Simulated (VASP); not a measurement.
# Which magnetic order does Co2Si take?, part 2 of 5

Is Co2Si a ferromagnet or an antiferromagnet at this level? The start is a cell from a database of measured crystal structures.

VASP 6.6.1, plane waves and PAW; the level of theory is named at each step.

Still holding for the runs below: The magnetic state follows from one typed start and may not be the lowest. The k-mesh is coarse for a metal.

So far. Step 2 (Relax in the ferromagnetic state): The run ended after 14 ionic steps, 0.214 eV below its first step, once forces and stress met EDIFFG = -0.02. The relaxed cell has a, b, c = 4.862, 3.703, 6.950 Å (conventional setting).

## (3) Magnetic order, start order fm, signs ++++++++

This step: r2SCAN, spin-polarised, from parallel moments; plane waves and PAW (Co, Si) (VASP 6.6.1).

Each run starts from other signs of the moments at the same geometry and cutoff; gentle mixing helps it keep them. Any wave vector in a name is a fraction of the reciprocal vectors of the first cell as typed.

INCAR reads:

```
SYSTEM = Co2Si
PREC = Normal
ENCUT = 350
EDIFF = 1E-06
NELM = 150
ISMEAR = 0
SIGMA = 0.05
LREAL = .FALSE.
ALGO = Normal
METAGGA = R2SCAN
LASPH = .TRUE.
NBANDS = 70
ISPIN = 2
MAGMOM = 2 2 2 2 2 2 2 2 0 0 0 0
LMAXMIX = 4
LORBIT = 11
LWAVE = .FALSE.
LCHARG = .TRUE.
AMIX = 0.2
BMIX = 1E-04
AMIX_MAG = 0.8
BMIX_MAG = 1E-04
```

POSCAR reads:

```
Co2Si
1.0
    4.8620003295      0.0000000000      0.0000000000
    0.0000000000      3.7030741189      0.0000000000
    0.0000000000      0.0000000000      6.9498314684
Co Si
8 4
Direct
    0.3276016143      0.7500000000      0.9359732836
    0.6723983857      0.2500000000      0.0640267164
    0.1723983857      0.2500000000      0.4359732836
    0.8276016143      0.7500000000      0.5640267164
    0.4654592939      0.7500000000      0.2792407309
    0.5345407061      0.2500000000      0.7207592691
    0.0345407061      0.2500000000      0.7792407309
    0.9654592939      0.7500000000      0.2207592691
    0.7974375790      0.7500000000      0.8966395193
    0.2025624210      0.2500000000      0.1033604807
    0.7025624210      0.2500000000      0.3966395193
    0.2974375790      0.7500000000      0.6033604807
```

KPOINTS reads:

```
Automatic mesh
0
Gamma
4 5 3
0 0 0
```

The projector-augmented-wave data sets are Co and Si (PBE family, release 64).

On the command line:

```sh
mpirun -np 1 vasp_std
```

The program printed:

```text
[banner, memory and clock lines left out]
running    1 mpi-ranks, on    1 nodes
 distrk:  each k-point on    1 cores,    1 groups
 distr:  one band on    1 cores,    1 groups

 POSCAR found type information on POSCAR CoSi
 POSCAR found :  2 types and      12 ions
 [... a notice as in an earlier step ...]

 LDA part: xc-table for (None), standard interpolation
 POSCAR, INCAR and KPOINTS ok, starting setup
 FFT: planning ... GRIDC
 FFT: planning ... GRID_SOFT
 FFT: planning ... GRID
 WAVECAR not read
 entering main loop
       N       E                     dE             d eps       ncg     rms          rms(c)
DAV:   1     0.520785526206E+03    0.52079E+03   -0.27976E+04  5040   0.120E+03
DAV:   2    -0.105472272349E+03   -0.62626E+03   -0.57742E+03  5040   0.307E+02
DAV:   3    -0.165525325858E+03   -0.60053E+02   -0.54034E+02  5280   0.116E+02
DAV:   4    -0.167515797436E+03   -0.19905E+01   -0.19710E+01  5824   0.223E+01
DAV:   5    -0.167580107009E+03   -0.64310E-01   -0.64287E-01  6544   0.323E+00    0.418E+01
DAV:   6    -0.144548473065E+03    0.23032E+02   -0.54025E+01  5954   0.768E+01    0.188E+01
DAV:   7    -0.146289557818E+03   -0.17411E+01   -0.67114E+00  6498   0.456E+01    0.198E+01
DAV:   8    -0.145062604091E+03    0.12270E+01   -0.20595E+00  6250   0.336E+01    0.118E+01
DAV:   9    -0.144974789184E+03    0.87815E-01   -0.70907E-01  6818   0.845E+00    0.684E+00
DAV:  10    -0.144902459077E+03    0.72330E-01   -0.23378E-01  6384   0.512E+00    0.211E+00
DAV:  11    -0.144940762744E+03   -0.38304E-01   -0.40684E-02  6134   0.172E+00    0.705E-01
DAV:  12    -0.144943701368E+03   -0.29386E-02   -0.57039E-03  6934   0.453E-01    0.417E-01
DAV:  13    -0.144945162442E+03   -0.14611E-02   -0.22039E-03  7062   0.425E-01    0.235E-01
DAV:  14    -0.144945801397E+03   -0.63895E-03   -0.86106E-04  6286   0.202E-01    0.116E-01
DAV:  15    -0.144946072884E+03   -0.27149E-03   -0.24119E-04  6982   0.151E-01    0.562E-02
DAV:  16    -0.144946128199E+03   -0.55315E-04   -0.12022E-04  6810   0.820E-02    0.264E-02
DAV:  17    -0.144946130714E+03   -0.25146E-05   -0.42131E-05  5704   0.466E-02    0.154E-02
DAV:  18    -0.144946133575E+03   -0.28610E-05   -0.45965E-06  4944   0.216E-02    0.806E-03
DAV:  19    -0.144946135391E+03   -0.18160E-05   -0.17061E-06  3094   0.984E-03    0.442E-03
DAV:  20    -0.144946135858E+03   -0.46673E-06   -0.56620E-07  2844   0.555E-03
   1 F= -.14494614E+03 E0= -.14494441E+03  d E =-.344295E-02  mag=     6.0114
```

Wall time 2.9 min (1 MPI rank of Intel Xeon 6975P-C (Granite Rapids), shared host); peak memory 0.23 GiB.

OUTCAR, selected parts (step 3):

```text
  LATTYP: Found a simple orthorhombic cell.
 ALAT       =     3.7030741189
 B/A-ratio  =     1.3129632768
 C/A-ratio  =     1.8767735253

 Found     18 irreducible k-points:

   k-points           NKPTS =     18   k-points in BZ     NKDIM =     18   number of bands    NBANDS=     70

   dimension x,y,z NGX =    24 NGY =   18 NGZ =   32
   dimension x,y,z NGXF=    48 NGYF=   36 NGZF=   64

   ENCUT  =  350.0 eV  25.72 Ry    5.07 a.u.   7.42  5.65 10.60*2*pi/ulx,y,z

   NELECT =      88.0000    total number of electrons

 E-fermi :  11.7878

 spin component 1
 k-point     1 :       0.0000    0.0000    0.0000
  band No.  band energies     occupation
    ...
     43      11.0491      1.00000
     44      11.0857      1.00000
     45      11.0883      1.00000
     46      11.1724      1.00000
     47      11.6430      0.99998
     48      11.9693      0.00000
     49      13.1795      0.00000
     50      13.5319      0.00000
     51      14.2978      0.00000
     52      15.1818      0.00000
    ...

 k-point     2 :       0.2500    0.0000    0.0000
  band No.  band energies     occupation
    ...
     42      10.9624      1.00000
     43      10.9830      1.00000
     44      11.0746      1.00000
     45      11.1466      1.00000
     46      11.1688      1.00000
     47      12.0587      0.00000
     48      13.1135      0.00000
     49      14.5756      0.00000
     50      14.6503      0.00000
     51      14.7800      0.00000
    ...

 k-point     3 :       0.5000    0.0000    0.0000
  band No.  band energies     occupation
    ...
     42      10.8161      1.00000
     43      11.0353      1.00000
     44      11.0353      1.00000
     45      11.1349      1.00000
     46      11.1349      1.00000
     47      13.6961      0.00000
     48      13.6961      0.00000
     49      14.7909      0.00000
     50      14.7909      0.00000
     51      15.6678      0.00000
    ...

 k-point     4 :       0.0000    0.2000    0.0000
  band No.  band energies     occupation
    ...
     43      10.9041      1.00000
     44      10.9826      1.00000
     45      11.2398      1.00000
     46      11.4978      1.00000
     47      11.6096      1.00000
     48      12.3172      0.00000
     49      12.7133      0.00000
     50      12.9926      0.00000
     51      13.4972      0.00000
     52      13.5334      0.00000
    ...

  Total        0.1191441      0.1240943     -0.0422671      0.0000000      0.0000000      0.0000000
  in kB        1.5255678      1.5889523     -0.5412039      0.0000000      0.0000000      0.0000000
  external PRESSURE =       0.8577720 kB  Pullay stress =       0.0000000 kB

  energy-cutoff  :      350.00
  volume of cell :      125.13
      direct lattice vectors                 reciprocal lattice vectors
     4.862000329  0.000000000  0.000000000     0.205676662  0.000000000  0.000000000
     0.000000000  3.703074119  0.000000000     0.000000000  0.270045905  0.000000000
     0.000000000  0.000000000  6.949831468     0.000000000  0.000000000  0.143888381

 POSITION                                       TOTAL-FORCE (eV/Angst)
 -----------------------------------------------------------------------------------
      1.59280      2.77731      6.50486        -0.010245      0.000000      0.003746
      3.26920      0.92577      0.44497         0.010245     -0.000000     -0.003746
      0.83820      0.92577      3.02994         0.010245     -0.000000      0.003746
      4.02380      2.77731      3.91989        -0.010245      0.000000     -0.003746
      2.26306      2.77731      1.94068         0.000110      0.000000     -0.005599
      2.59894      0.92577      5.00916        -0.000110     -0.000000      0.005599
      0.16794      0.92577      5.41559        -0.000110     -0.000000     -0.005599
      4.69406      2.77731      1.53424         0.000110      0.000000      0.005599
      3.87714      2.77731      6.23149         0.013574     -0.000000     -0.005131
      0.98486      0.92577      0.71834        -0.013574     -0.000000      0.005131
      3.41586      0.92577      2.75658        -0.013574     -0.000000     -0.005131
      1.44614      2.77731      4.19325         0.013574      0.000000      0.005131
 -----------------------------------------------------------------------------------
    total drift:                               -0.000000      0.000000      0.000000

  FREE ENERGIE OF THE ION-ELECTRON SYSTEM (eV)
  ---------------------------------------------------
  free  energy   TOTEN  =      -144.9461358575 eV

  energy  without entropy=     -144.9426929072  energy(sigma->0) =     -144.94441438

 total charge
# of ion       s       p       d       tot
------------------------------------------
    1        0.491   0.650   7.499   8.641
    2        0.491   0.650   7.499   8.641
    3        0.491   0.650   7.499   8.641
    4        0.491   0.650   7.499   8.641
    5        0.466   0.615   7.415   8.496
    6        0.466   0.615   7.415   8.496
    7        0.466   0.615   7.415   8.496
    8        0.466   0.615   7.415   8.496
    9        0.720   0.932   0.000   1.651
   10        0.720   0.932   0.000   1.651
   11        0.720   0.932   0.000   1.651
   12        0.720   0.932   0.000   1.651
--------------------------------------------------
tot          6.707   8.787  59.656  75.150

 magnetization (x)
# of ion       s       p       d       tot
------------------------------------------
    1       -0.006  -0.033   0.668   0.629
    2       -0.006  -0.033   0.668   0.629
    3       -0.006  -0.033   0.668   0.629
    4       -0.006  -0.033   0.668   0.629
    5       -0.001  -0.019   1.066   1.046
    6       -0.001  -0.019   1.066   1.046
    7       -0.001  -0.019   1.066   1.046
    8       -0.001  -0.019   1.066   1.046
    9       -0.006  -0.034   0.000  -0.040
   10       -0.006  -0.034   0.000  -0.040
   11       -0.006  -0.034   0.000  -0.040
   12       -0.006  -0.034   0.000  -0.040
--------------------------------------------------
tot         -0.053  -0.340   6.937   6.544

[... 3 parts as in an earlier step ...]

[... 10 further parts left out ...]
```

This step gave:

- electronic cycles: 20
- free energy (TOTEN): -144.9461 eV
- energy at zero smearing: -144.9444 eV
- moment of the cell, from the last line of the log: 6.011 μB

Spin density in the ac plane at fractional y = 0.250, with atoms of Co and Si within 0.2 Å of it.

Ten even steps from '0' (0.0 e/Å³) to '9' (1.4 e/Å³), each cell a mean:
```
00000000000000
00000000000000
32000000000002
97200002210015
98300047720015
44100159830001
01000046410000
00000011000000
00000000000000
01220000000000
03541000000000
03641000000000
01210000000000
00000000000000
00000000000000
00000000000000
00000000110000
00000000243000
00000000364100
00000000143100
```
Columns run along a (4.9 Å), rows up along c (6.9 Å). Atoms in or near the plane, at fractional coordinates: Co at (0.67, 0.06), Co at (0.17, 0.44), Co at (0.53, 0.72), Co at (0.03, 0.78), Si at (0.20, 0.10), Si at (0.70, 0.40).

Valence density in the ac plane at fractional y = 0.250, with atoms of Co and Si within 0.2 Å of it. It is the smooth field of the valence electrons, not physical close to the nuclei.

Ten even steps from '0' (0.0 e/Å³) to '9' (8.4 e/Å³), each cell a mean:
```
00000000111000
00000000000000
32100000000001
86200012100014
97200147620014
43100159820002
10000025410000
00000001100000
00000000000000
02431000000000
15872000000000
15972000000000
02331000000000
00000000000000
00000000000000
00000000000000
00000000121000
00000001375200
00000001597200
00000001364100
```
Columns run along a (4.9 Å), rows up along c (6.9 Å). Atoms in or near the plane, at fractional coordinates: Co at (0.67, 0.06), Co at (0.17, 0.44), Co at (0.53, 0.72), Co at (0.03, 0.78), Si at (0.20, 0.10), Si at (0.70, 0.40).

The largest moment at the end is 1.05 μB, and the moments of the cell sum to 6.01 μB.

[end of part 2 of 5]

[Lines on the potential files, build, host, timing and source positions are cut from VASP's logs without a mark.]

[Logs are printed without paths, hosts, clocks, repeated set-up lines and the standing remarks that a program may print on its own settings, such as how far it seeks lower states.]

[Hosts, paths, dates, database ids (printed as entryN), source tags and the programs' standing remarks are cut or masked in the printed files.]

[In band tables of VASP the shares of atoms and orbitals are scaled to a sum of 1 inside the atoms' spheres.]

[Runs that stopped without an error message from VASP are left out.]
